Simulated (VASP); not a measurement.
AlP (zinc blende): the LDA highest Γ mode (no LO-TO splitting) against the volume, with the cell scaled uniformly; LDA's own equilibrium is at 20.070 Å³/atom. VASP (PAW), 400 eV cut-off, 10×10×10 Γ-centred mesh, Gaussian smearing of 0.010 eV, potentials Al P.  Fit ln ω as a straight line in ln V.

```json
[
 {"V (Å³/atom)": "17.661", "ln(ω/cm⁻¹)": "6.2402"},
 {"V (Å³/atom)": "18.263", "ln(ω/cm⁻¹)": "6.2007"},
 {"V (Å³/atom)": "18.865", "ln(ω/cm⁻¹)": "6.1622"},
 {"V (Å³/atom)": "19.468", "ln(ω/cm⁻¹)": "6.1245"},
 {"V (Å³/atom)": "20.07", "ln(ω/cm⁻¹)": "6.0877"},
 {"V (Å³/atom)": "20.672", "ln(ω/cm⁻¹)": "6.0518"}
]
```

Problem. Fit the rows as the text says and predict the value at 21.274.

Solution. The slope is -1.20, a mode Grüneisen parameter of 1.20. The line misses the rows by up to 0.0005 and gives 6.0179 at 21.274. The run gave 6.0163, -0.0016 from the line.

Left out are failed runs and those whose mesh is unfit for this quantity.

The compound is AlP in the zinc blende structure.
